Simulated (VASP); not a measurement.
Output of a VASP run:

File OUTCAR:
```
 ion  position               nearest neighbor table
   1  0.000  0.000  0.000-   2 2.53   3 2.53   3 2.53   2 2.53   3 2.53   2 2.53
   2  0.333  0.667  0.262-   1 2.53   1 2.53   1 2.53
   3  0.667  0.333  0.738-   1 2.53   1 2.53   1 2.53
  LATTYP: Found a hexagonal cell.
 ALAT       =     3.4774301298
 C/A-ratio  =     1.6959017793
 Subroutine PRICEL returns:
 Original cell was already a primitive cell.
 Subroutine GETGRP returns: Found 12 space group operations
The static configuration has the point symmetry D_3d.
The dynamic configuration has the point symmetry D_3d.
 Subroutine INISYM returns: Found 12 space group operations
 Subroutine IBZKPT returns following result:
 Found     50 irreducible k-points:

 Following reciprocal coordinates:
            Coordinates               Weight
  0.000000  0.000000  0.000000      1.000000
  0.111111  0.000000  0.000000      6.000000
  0.222222  0.000000  0.000000      6.000000
  0.333333 -0.000000  0.000000      6.000000
  0.444444  0.000000  0.000000      6.000000
  0.111111  0.111111  0.000000      6.000000
  0.222222  0.111111  0.000000     12.000000
  0.333333  0.111111  0.000000     12.000000
  0.444444  0.111111  0.000000      6.000000
  0.222222  0.222222  0.000000      6.000000
  0.333333  0.222222  0.000000     12.000000
  0.333333  0.333333  0.000000      2.000000
  0.000000  0.000000  0.200000      2.000000
  0.111111  0.000000  0.200000      6.000000
  0.000000  0.111111  0.200000      6.000000
  0.222222  0.000000  0.200000      6.000000
  0.000000  0.222222  0.200000      6.000000
  0.333333 -0.000000  0.200000      6.000000
 -0.000000  0.333333  0.200000      6.000000
  0.444444  0.000000  0.200000      6.000000
  0.000000  0.444444  0.200000      6.000000
  0.111111  0.111111  0.200000     12.000000
  0.222222  0.111111  0.200000     12.000000
 -0.111111  0.333333  0.200000     12.000000
  0.333333  0.111111  0.200000     12.000000
 -0.111111  0.444444  0.200000     12.000000
  0.444444  0.111111  0.200000     12.000000
  0.222222  0.222222  0.200000     12.000000
  0.333333  0.222222  0.200000     12.000000
 -0.222222 -0.444444  0.200000     12.000000
  0.333333  0.333333  0.200000      4.000000
  0.000000  0.000000  0.400000      2.000000
  0.111111  0.000000  0.400000      6.000000
  0.000000  0.111111  0.400000      6.000000
  0.222222  0.000000  0.400000      6.000000
  0.000000  0.222222  0.400000      6.000000
  0.333333 -0.000000  0.400000      6.000000
 -0.000000  0.333333  0.400000      6.000000
  0.444444  0.000000  0.400000      6.000000
  0.000000  0.444444  0.400000      6.000000
   k-points           NKPTS =     50   k-points in BZ     NKDIM =     50   number of bands    NBANDS=     16
   number of dos      NEDOS =    301   number of ions     NIONS =      3
   total plane-waves  NPLWV =  23040
   dimension x,y,z NGX =    24 NGY =   24 NGZ =   40
   dimension x,y,z NGXF=    48 NGYF=   48 NGZF=   80
   ions per type =               1   2
   PREC   = accura    normal or accurate (medium, high low for compatibility)
   ISTART =      0    job   : 0-new  1-cont  2-samecut
   ICHARG =      2    charge: 1-file 2-atom 10-const
   ISPIN  =      1    spin polarized calculation?
   LNONCOLLINEAR =      F non collinear calculations
   LSORBIT =      F    spin-orbit coupling
   INIWAV =      1    electr: 0-lowe 1-rand  2-diag
   ENCUT  =  400.0 eV  29.40 Ry    5.42 a.u.   5.67  5.67  9.62*2*pi/ulx,y,z
   NELM   =    100;   NELMIN=  2; NELMDL= -5     # of ELM steps
   EDIFF  = 0.1E-07   stopping-criterion for ELM
   LREAL  =      F    real-space projection
   NLSPLINE    = F    spline interpolate recip. space projectors
   LMAXMIX     =    4 max onsite mixed and CHGCAR
   VOSKOWN=      0    Vosko Wilk Nusair interpolation
   EDIFFG = -.1E-02   stopping-criterion for IOM
   NSW    =     30    number of steps for IOM
...
```

### OSZICAR
```
       N       E                     dE             d eps       ncg     rms          rms(c)
DAV:   1     0.175564365405E+03    0.17556E+03   -0.10153E+04  1600   0.123E+03
DAV:   2    -0.610998315380E+01   -0.18167E+03   -0.17994E+03  1800   0.337E+02
DAV:   3    -0.219924766100E+02   -0.15882E+02   -0.15515E+02  2440   0.932E+01
DAV:   4    -0.223806649209E+02   -0.38819E+00   -0.38804E+00  2000   0.149E+01
DAV:   5    -0.223950215049E+02   -0.14357E-01   -0.14356E-01  2528   0.238E+00    0.130E+01
DAV:   6    -0.210192247997E+02    0.13758E+01   -0.44184E+01  2168   0.489E+01    0.106E+01
DAV:   7    -0.197342160839E+02    0.12850E+01   -0.26424E+01  2264   0.340E+01    0.490E+00
DAV:   8    -0.195070830822E+02    0.22713E+00   -0.35510E+00  1968   0.143E+01    0.193E+00
DAV:   9    -0.194617464926E+02    0.45337E-01   -0.42879E-01  1976   0.497E+00    0.362E-01
DAV:  10    -0.194629713968E+02   -0.12249E-02   -0.14795E-02  1808   0.107E+00    0.215E-01
DAV:  11    -0.194628661505E+02    0.10525E-03   -0.14910E-02  2392   0.780E-01    0.154E-01
DAV:  12    -0.194624534495E+02    0.41270E-03   -0.25452E-03  2168   0.336E-01    0.343E-02
DAV:  13    -0.194624584244E+02   -0.49749E-05   -0.41992E-05  1856   0.532E-02    0.181E-02
DAV:  14    -0.194624525508E+02    0.58736E-05   -0.34986E-05  2480   0.389E-02    0.371E-03
DAV:  15    -0.194624523464E+02    0.20441E-06   -0.90146E-07  1704   0.723E-03    0.168E-03
DAV:  16    -0.194624523457E+02    0.67712E-09   -0.23702E-07  2296   0.304E-03    0.694E-04
DAV:  17    -0.194624523356E+02    0.10056E-07   -0.34811E-08  1264   0.141E-03    0.503E-04
DAV:  18    -0.194624523292E+02    0.63997E-08   -0.11620E-08   992   0.909E-04
   1 F= -.19462452E+02 E0= -.19462389E+02  d E =-.194625E+02
       N       E                     dE             d eps       ncg     rms          rms(c)
DAV:   1    -0.194624557009E+02   -0.33653E-05   -0.27132E-04  1608   0.793E-02    0.597E-03
DAV:   2    -0.194624566714E+02   -0.97051E-06   -0.12226E-05  1792   0.222E-02    0.427E-03
DAV:   3    -0.194624566676E+02    0.37940E-08   -0.10006E-06  2384   0.765E-03    0.238E-03
DAV:   4    -0.194624566911E+02   -0.23490E-07   -0.21301E-07  1992   0.289E-03    0.179E-03
DAV:   5    -0.194624567715E+02   -0.80380E-07   -0.47500E-08  1608   0.176E-03    0.282E-04
DAV:   6    -0.194624567898E+02   -0.18314E-07   -0.46489E-09   840   0.554E-04    0.106E-04
DAV:   7    -0.194624567938E+02   -0.39322E-08   -0.43858E-10   848   0.201E-04
   2 F= -.19462457E+02 E0= -.19462394E+02  d E =-.446452E-05
       N       E                     dE             d eps       ncg     rms          rms(c)
DAV:   1    -0.194624572256E+02   -0.43575E-06   -0.15429E-04  1600   0.598E-02    0.448E-03
DAV:   2    -0.194624577865E+02   -0.56089E-06   -0.70030E-06  1776   0.169E-02    0.324E-03
DAV:   3    -0.194624577900E+02   -0.35761E-08   -0.58638E-07  2376   0.586E-03    0.180E-03
DAV:   4    -0.194624578118E+02   -0.21786E-07   -0.11731E-07  1864   0.215E-03    0.136E-03
DAV:   5    -0.194624578747E+02   -0.62840E-07   -0.25612E-08  1104   0.135E-03    0.192E-04
DAV:   6    -0.194624578871E+02   -0.12407E-07   -0.35024E-09   832   0.563E-04    0.103E-04
DAV:   7    -0.194624578933E+02   -0.62428E-08   -0.45657E-10   832   0.186E-04
   3 F= -.19462458E+02 E0= -.19462396E+02  d E =-.109956E-05
```

File OUTCAR:
```
------------------------ aborting loop because EDIFF is reached ----------------------------------------
  FORCE on cell =-STRESS in cart. coord.  units (eV):
  Direction    XX          YY          ZZ          XY          YZ          ZX
  --------------------------------------------------------------------------------------
  Total        0.0002447      0.0002447      0.0156404      0.0000000      0.0000000      0.0000000
  in kB        0.0063474      0.0063474      0.4057441      0.0000000      0.0000000      0.0000000
  external PRESSURE =       0.1394796 kB  Pullay stress =       0.0000000 kB
  volume of cell :       61.76
      direct lattice vectors                 reciprocal lattice vectors
     1.738715036 -3.011542849  0.000000000     0.287568687 -0.166027855  0.000000000
     1.738715036  3.011542849  0.000000000     0.287568687  0.166027855  0.000000000
     0.000000000  0.000000000  5.897379944     0.000000000  0.000000000  0.169566826
  FREE ENERGIE OF THE ION-ELECTRON SYSTEM (eV)
  ---------------------------------------------------
  free  energy   TOTEN  =       -19.4624578933 eV

  energy  without entropy=      -19.4622719422  energy(sigma->0) =      -19.46239591

 reached required accuracy - stopping structural energy minimisation
```
(Selected blocks of OUTCAR.)

**POSCAR**
```
TiSe2
1
    1.7387150359    -3.0115428490    -0.0000000000
    1.7387150359     3.0115428490    -0.0000000000
    0.0000000000     0.0000000000     5.8973799444
Ti Se
1 2
Direct
  0.0000000000   0.0000000000   0.0000000000
  0.3333330000   0.6666670000   0.2619488643
  0.6666670000   0.3333330000   0.7380511357
```

### Question
Reconstruct the remaining input files.

### Answer
This is not unique; one that fits is the input of the run itself, PBEsol GGA, plane waves, VASP's PBE PAW potentials (set 64).

### INCAR
```
! general
SYSTEM =TiSe2
PREC   =Accurate
ENCUT  =400   ! plane-wave cut-off (eV)
LREAL  =.FALSE.
LASPH  =.TRUE.

! electronic loop
EDIFF  =1E-8   ! SCF stop (eV)
NELM   =100
ALGO   =Normal   ! blocked Davidson
LMAXMIX=4   ! l cut-off of mixed one-centre charges

! smearing
ISMEAR =1   ! Methfessel-Paxton
SIGMA  =0.1

! functional
GGA    =PS   ! PBEsol

! ions
IBRION =1   ! quasi-Newton
NSW    =30
ISIF   =2
EDIFFG =-0.001   ! ionic stop

! output
LWAVE  =.FALSE.
LCHARG =.FALSE.
```

KPOINTS:
```
Automatic mesh
0
Gamma
9 9 5
0 0 0
```

POTCAR, in this order: Ti_sv Se (PBE.64 set). Program: vasp_std.

Without a dispersion term in the relaxation, distances and binding between the weakly bound layers, chains or molecules are unreliable, and so is what depends on them.

The compound is TiSe2 in the 1T layered structure. This run relaxes the ions in a fixed cell. Symmetry was kept, so distortions that lower it aren't found. The start is the result of an earlier pass.
